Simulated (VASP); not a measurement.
# AsP in VASP: single point with PBEsol

Aim: the single point of AsP with PBEsol.

Everything below comes from runs of VASP 6.6.1. Logs are shortened: lines on timing, memory, paths and dates and some standing lists are left out, and cuts for length are marked.

**1. The cell of the first run**

The cell holds a slab with vacuum, 4 atoms: a = 4.368 Å, b = 3.507 Å, c = 28.000 Å, α = 90.00°, β = 90.00°, γ = 90.00°.

**2. Single point, PBEsol**

File INCAR:

```
  ALGO = Normal
  DIPOL = 0.5 0.5 0.500
  EDIFF = 1E-6
  ENCUT = 520
  GGA = PS
  IDIPOL = 3
  ISIF = 2
  ISMEAR = 0
  LASPH = T
  LCHARG = F
  LDIPOL = T
  LREAL = F
  LUSENCCL = F
  LWAVE = F
  NBANDS = 18
  NELM = 100
  PREC = Accurate
  SIGMA = 0.01
```

File KPOINTS:

```
k-points
0
Gamma
  4 4 1
```

File POSCAR:

```
AsP
1.0
    4.3684249849      0.0000000000      0.0000000000
    0.0000000000      3.5070573248      0.0000000000
    0.0000000000      0.0000000000     28.0000000000
P As
2 2
Direct
    0.0561186001      0.0000000000      0.5382768935
    0.9438813999      0.0000000000      0.4617231065
    0.4195760041      0.5000000000      0.5427027093
    0.5804239959      0.5000000000      0.4572972907
```

Potentials or basis: VASP PAW PBE potentials, release 64 (P, As).

Command:

```sh
> cat potpaw_PBE.64/P/POTCAR potpaw_PBE.64/As/POTCAR > POTCAR
> mpirun -np 1 vasp_std > vasp.out
```

OUTCAR:

```text
EDIFF = 1E-6
   ENCUT = 520
   GGA = PS
   ISIF = 2
   ISMEAR = 0
   LASPH = T
   LREAL = F
   NELM = 100
   PREC = Accurate

 ion  position               nearest neighbor table
   1  0.056  0.000  0.538-   2 2.20   3 2.37   3 2.37
   2  0.944  0.000  0.462-   1 2.20   4 2.37   4 2.37
   3  0.420  0.500  0.543-   1 2.37   1 2.37   4 2.49
   4  0.580  0.500  0.457-   2 2.37   2 2.37   3 2.49

  LATTYP: Found a simple orthorhombic cell.
 ALAT       =     3.5070573248
 B/A-ratio  =     1.2456098034
 C/A-ratio  =     7.9839014327

  Lattice vectors:

 A1 = (   0.0000000000,  -3.5070573248,   0.0000000000)
 A2 = (   4.3684249849,   0.0000000000,   0.0000000000)
 A3 = (   0.0000000000,   0.0000000000,  28.0000000000)

Analysis of symmetry for initial positions (statically):
=====================================================================
 Subroutine PRICEL returns:
 Original cell was already a primitive cell.

 Routine SETGRP: Setting up the symmetry group for a
 simple orthorhombic supercell.

 Subroutine GETGRP returns: Found  4 space group operations
 (whereof  4 operations were pure point group operations)
 out of a pool of  8 trial point group operations.

The static configuration has the point symmetry C_2h.

Analysis of symmetry for dynamics (positions and initial velocities):
=====================================================================
 Subroutine PRICEL returns:
 Original cell was already a primitive cell.

 Routine SETGRP: Setting up the symmetry group for a
 simple orthorhombic supercell.

 Subroutine GETGRP returns: Found  4 space group operations
 (whereof  4 operations were pure point group operations)
 out of a pool of  8 trial point group operations.

The dynamic configuration has the point symmetry C_2h.

 Subroutine INISYM returns: Found  4 space group operations
 (whereof  4 operations are pure point group operations),
 and found     1 'primitive' translations

----------------------------------------------------------------------------------------

                                     Primitive cell

  volume of cell :     428.9689

  direct lattice vectors                    reciprocal lattice vectors
     4.368424985  0.000000000  0.000000000     0.228915457  0.000000000  0.000000000
     0.000000000  3.507057325  0.000000000     0.000000000  0.285139337  0.000000000
     0.000000000  0.000000000 28.000000000     0.000000000  0.000000000  0.035714286

  length of vectors
     4.368424985  3.507057325 28.000000000     0.228915457  0.285139337  0.035714286

  position of ions in fractional coordinates (direct lattice)
     0.056118600  0.000000000  0.538276893
     0.943881400  0.000000000  0.461723107
     0.419576004  0.500000000  0.542702709
     0.580423996  0.500000000  0.457297291

  ion indices of the primitive-cell ions
   primitive index   ion index
                 1           1
                 2           2
                 3           3
                 4           4

----------------------------------------------------------------------------------------

 KPOINTS: k-points

Automatic generation of k-mesh.
 Grid dimensions read from file:
 generate k-points for:    4    4    1

 Generating k-lattice:

  Cartesian coordinates                     Fractional coordinates (reciprocal lattice)
     0.057228864  0.000000000  0.000000000     0.250000000  0.000000000  0.000000000
     0.000000000  0.071284834  0.000000000     0.000000000  0.250000000  0.000000000
     0.000000000  0.000000000  0.035714286     0.000000000  0.000000000  1.000000000

  Length of vectors
     0.057228864  0.071284834  0.035714286

  Shift w.r.t. Gamma in fractional coordinates (k-lattice)
     0.000000000  0.000000000  0.000000000

 Subroutine IBZKPT returns following result:
 ===========================================

 Found      9 irreducible k-points:

 Following reciprocal coordinates:
            Coordinates               Weight
  0.000000  0.000000  0.000000      1.000000
  0.250000  0.000000  0.000000      2.000000
  0.500000  0.000000  0.000000      1.000000
  0.000000  0.250000  0.000000      2.000000
  0.250000  0.250000  0.000000      4.000000
  0.500000  0.250000  0.000000      2.000000
  0.000000  0.500000  0.000000      1.000000
  0.250000  0.500000  0.000000      2.000000
  0.500000  0.500000  0.000000      1.000000
   k-points           NKPTS =      9   k-points in BZ     NKDIM =      9   number of bands    NBANDS=     18
   number of dos      NEDOS =    301   number of ions     NIONS =      4
   total plane-waves  NPLWV = 188160
   dimension x,y,z NGX =    32 NGY =   28 NGZ =  210
   dimension x,y,z NGXF=    64 NGYF=   56 NGZF=  420
   ions per type =               2   2
   NGX,Y,Z   is equivalent  to a cutoff of  12.18, 13.27, 12.47 a.u.
   NGXF,Y,Z  is equivalent  to a cutoff of  24.36, 26.55, 24.94 a.u.
 SYSTEM =  unknown system
   PREC   = accura    normal or accurate (medium, high low for compatibility)
   ISTART =      0    job   : 0-new  1-cont  2-samecut
   ICHARG =      2    charge: 1-file 2-atom 10-const
   ISPIN  =      1    spin polarized calculation?
   LNONCOLLINEAR =      F non collinear calculations
   LSORBIT =      F    spin-orbit coupling
   LASPH  =      T    aspherical Exc in radial PAW
   ENCUT  =  520.0 eV  38.22 Ry    6.18 a.u.   8.12  6.52 52.06*2*pi/ulx,y,z
   NELM   =    100;   NELMIN=  2; NELMDL= -5     # of ELM steps
   EDIFF  = 0.1E-05   stopping-criterion for ELM
   LREAL  =      F    real-space projection
   EDIFFG = 0.1E-04   stopping-criterion for IOM
   NSW    =      0    number of steps for IOM
   IBRION =     -1    ionic relax: 0-MD 1-quasi-New 2-CG
   NFREE  =      0    steps in history (QN), initial steepest desc. (CG)
   ISIF   =      2    stress and relaxation
   ISYM   =      2    0-nonsym 1-usesym 2-fastsym
   POTIM  = 0.5000    time-step for ionic-motion
   TEBEG  =    0.0;   TEEND  =   0.0 temperature during run
   PSTRESS=    0.0 pullay stress
   NELECT =      20.0000    total number of electrons
   NUPDOWN=      -1.0000    fix difference up-down
   EMIN   =  10.00;   EMAX   =-10.00  energy-range for DOS
   EFERMI =   0.00;   METHOD = LEGACY
   ISMEAR =     0;   SIGMA  =   0.01  broadening in eV -4-tet -1-fermi 0-gaus
   EFERMI_NEDOS =   21; number of points for ismear=-14 and -15
   IALGO  =     38    algorithm
   IMIX   =      4    mixing-type and parameters
     AMIX     =   0.40;   BMIX     =  1.00
     AMIX_MAG =   1.60;   BMIX_MAG =  1.00
  volume/ion in A,a.u.               =     107.24       723.71
  Fermi-wavevector in a.u.,A,eV,Ry     =   0.589218  1.113461  4.723646  0.347178
  Thomas-Fermi vector in A             =   1.636786
   LORBIT       =      0    0 simple, 1 ext, 2 COOP (PROOUT), +10 PAW based schemes
   GGA     = PS    functional components
   LHFCALC =     F    Hartree Fock is set to
   AEXX    =    0.0000 exact exchange contribution
   IVDW    =     0    specifies the selected vdW correction
   LEPSILON=     F    determine dielectric tensor
   LRPA    =     F    only Hartree local field effects (RPA)
 non-spin polarized calculation
 Gauss-broadening in eV      SIGMA  =   0.01
  energy-cutoff  :      520.00
  volume of cell :      428.97
 maximum number of plane-waves:     11649
   NGX = 17   NGY = 13   NGZ =105

 number of electron      19.9999999 magnetization

 dipolmoment           0.000000      0.000000     -0.000000 electrons x Angstroem

 Free energy of the ion-electron system (eV)
  ---------------------------------------------------
  ext. energy  EPLUGINS =         0.00000000
  ---------------------------------------------------
  free energy    TOTEN  =       -21.27934306 eV

  energy without entropy =      -21.27934306  energy(sigma->0) =      -21.27934306

 E-fermi :  -2.6701     XC(G=0):  -2.2992

 val. band max:       -2.7725672353   @ k =   0.0000   0.0000   0.0000
 cond. band min:      -2.1050512045   @ k =   0.0000   0.0000   0.0000
 fundamental gap:      0.6675160308
 Fermi energy:        -2.6700745419

 k-point     1 :       0.0000    0.0000    0.0000
  band No.  band energies     occupation
      1     -17.4896      2.00000
      2     -14.9533      2.00000
      3     -11.7302      2.00000
      4      -7.9567      2.00000
      5      -7.7795      2.00000
      6      -7.1524      2.00000
[... 10 lines left out ...]
     17       2.0023      0.00000
     18       2.3793      0.00000

 k-point     2 :       0.2500    0.0000    0.0000
  band No.  band energies     occupation
      1     -17.1304      2.00000
      2     -15.1873      2.00000
      3     -12.1600      2.00000
      4      -9.7413      2.00000
      5      -7.0405      2.00000
      6      -5.7708      2.00000
[... 10 lines left out ...]
     17       2.1413      0.00000
     18       2.3126      0.00000

 k-point     3 :       0.5000    0.0000    0.0000
  band No.  band energies     occupation
      1     -16.2411      2.00000
      2     -16.0886      2.00000
      3     -11.9038      2.00000
      4     -11.1609      2.00000
      5      -6.1039      2.00000
      6      -5.6093      2.00000
[... 10 lines left out ...]
     17       3.2634      0.00000
     18       3.4078      0.00000

 k-point     4 :       0.0000    0.2500    0.0000
  band No.  band energies     occupation
      1     -16.8308      2.00000
      2     -14.2648      2.00000
      3     -12.6363      2.00000
      4      -9.2506      2.00000
      5      -7.5909      2.00000
      6      -7.0441      2.00000
[... 10 lines left out ...]
     17       2.4301      0.00000
     18       2.6306      0.00000

 k-point     5 :       0.2500    0.2500    0.0000
  band No.  band energies     occupation
      1     -16.4879      2.00000
      2     -14.5864      2.00000
      3     -12.4536      2.00000
      4      -9.9619      2.00000
      5      -8.1669      2.00000
      6      -7.2266      2.00000
[... 10 lines left out ...]
     17       2.7019      0.00000
     18       3.0159      0.00000

 k-point     6 :       0.5000    0.2500    0.0000
  band No.  band energies     occupation
      1     -15.6449      2.00000
      2     -15.4976      2.00000
      3     -11.8565      2.00000
      4     -11.0168      2.00000
      5      -7.8581      2.00000
      6      -7.7842      2.00000
[... 10 lines left out ...]
     17       3.1834      0.00000
     18       3.3039      0.00000

 k-point     7 :       0.0000    0.5000    0.0000
  band No.  band energies     occupation
      1     -14.9733      2.00000
      2     -14.9696      2.00000
      3     -12.5826      2.00000
      4     -11.8264      2.00000
      5      -7.0853      2.00000
      6      -6.4118      2.00000
[... 10 lines left out ...]
     17       3.6984      0.00000
     18       4.1830      0.00000

 k-point     8 :       0.2500    0.5000    0.0000
  band No.  band energies     occupation
      1     -14.7928      2.00000
      2     -14.7620      2.00000
      3     -12.5886      2.00000
      4     -11.8091      2.00000
      5      -7.7134      2.00000
      6      -7.5190      2.00000
[... 10 lines left out ...]
     17       2.9356      0.00000
     18       3.4193      0.00000

 k-point     9 :       0.5000    0.5000    0.0000
  band No.  band energies     occupation
      1     -14.5788      2.00000
      2     -14.5020      2.00000
      3     -12.6647      2.00000
      4     -11.8611      2.00000
      5      -8.0397      2.00000
      6      -7.8516      2.00000
[... 10 lines left out ...]
     17       3.4537      0.00000
     18       3.9451      0.00000

------------------------ aborting loop because EDIFF is reached ----------------------------------------

 vacuum level on the upper side and lower side of the slab       (xc-potential included)        -0.007        -0.007

  FORCE on cell =-STRESS in cart. coord.  units (eV):
  Direction    XX          YY          ZZ          XY          YZ          ZX
  --------------------------------------------------------------------------------------
  -------------------------------------------------------------------------------------
  Total       -0.3397510      1.0191324     -0.1324292      0.0000000      0.0000000     -0.0838942
  in kB       -1.2689532      3.8064087     -0.4946164      0.0000000      0.0000000     -0.3133408
  external PRESSURE =       0.6809464 kB  Pullay stress =       0.0000000 kB

 VOLUME and BASIS-vectors are now :
 -----------------------------------------------------------------------------
  energy-cutoff  :      520.00
  volume of cell :      428.97
      direct lattice vectors                 reciprocal lattice vectors
     4.368424985  0.000000000  0.000000000     0.228915457  0.000000000  0.000000000
     0.000000000  3.507057325  0.000000000     0.000000000  0.285139337  0.000000000
     0.000000000  0.000000000 28.000000000     0.000000000  0.000000000  0.035714286

 POSITION                                       TOTAL-FORCE (eV/Angst)
 -----------------------------------------------------------------------------------
      0.24515      0.00000     15.07175        -0.131043      0.000000     -0.060681
      4.12328      0.00000     12.92825         0.131043      0.000000      0.060681
      1.83289      1.75353     15.19568         0.082371      0.000000      0.002702
      2.53554      1.75353     12.80432        -0.082371     -0.000000     -0.002702
 -----------------------------------------------------------------------------------
    total drift:                                0.000000     -0.000000      0.000000

  FREE ENERGIE OF THE ION-ELECTRON SYSTEM (eV)
  ---------------------------------------------------
  free  energy   TOTEN  =       -21.2793430612 eV

  energy  without entropy=      -21.2793430612  energy(sigma->0) =      -21.27934306

 vacuum level on the upper side and lower side of the slab         1.889         1.889
```

Run time: 24 s. Hardware: 1 × NVIDIA H100 80GB with 1 thread of AMD EPYC 7R13 (Zen 3), shared host; peak memory 1.5 GiB.

Results:

* Free energy: -21.2793 eV
* Largest force: 0.144 eV/Å
* Band gap on the k mesh: 0.67 eV, direct

Forces in eV/Å, atoms in the order of the input:
```
P   -0.131  0.000 -0.061
P    0.131  0.000  0.061
As   0.082  0.000  0.003
As  -0.082  0.000 -0.003
```

Caveat: the k points lie up to 0.45 Å⁻¹ apart; the PAW data sets were made with another functional, which shifts forces and pressure a little.
